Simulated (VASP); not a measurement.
All values below come from PBE GGA, VASP's PBE PAW potentials (set 64) (plane waves; VASP).

A VASP calculation is set up with these files.

File KPOINTS:
```
Automatic mesh
0
Gamma
6 6 6
0 0 0
```

File POSCAR:
```
KI
1
    0.0000000000     3.5576220000     3.5087360000
    3.4987930000     0.0000000000     3.5087360000
    3.4987930000     3.5576220000     0.0000000000
K I
1 1
Direct
  0.0000000000   0.0000000000   0.0000000000
  0.4872600000   0.5127400000   0.5127400000
```

INCAR:
```
! general
SYSTEM  = KI
PREC    = Accurate
ENCUT   = 400   ! plane-wave cut-off (eV)
LREAL   = F
LASPH   = T

! electronic loop
EDIFF   = 1E-6   ! SCF stop (eV)
NELM    = 100
ALGO    = Normal   ! blocked Davidson
LMAXMIX = 4   ! l cut-off of mixed one-centre charges

! smearing
ISMEAR  = 0
SIGMA   = 0.05

! functional
GGA     = PE

! ions
ISIF    = 2   ! forces and stress, cell fixed

! output
LWAVE   = F
LCHARG  = F
```

POTCAR, in this order: K_sv I (PBE.64 set). Program: vasp_std.

What will the output report for the number of irreducible k-points (NKPTS), number of bands (NBANDS), largest plane-wave count, number of space-group operations, FFT grid (NGX, NGY, NGZ)?

```yaml
number of irreducible k-points (NKPTS): 46
number of bands (NBANDS): 12
largest_plane_wave_count: 1604
number_of_space_group_operations: 4
FFT grid (NGX, NGY, NGZ): 36 × 32 × 36
```

The compound is KI in the rock salt structure. The cell was not relaxed at this level, atoms are displaced from their ideal sites.
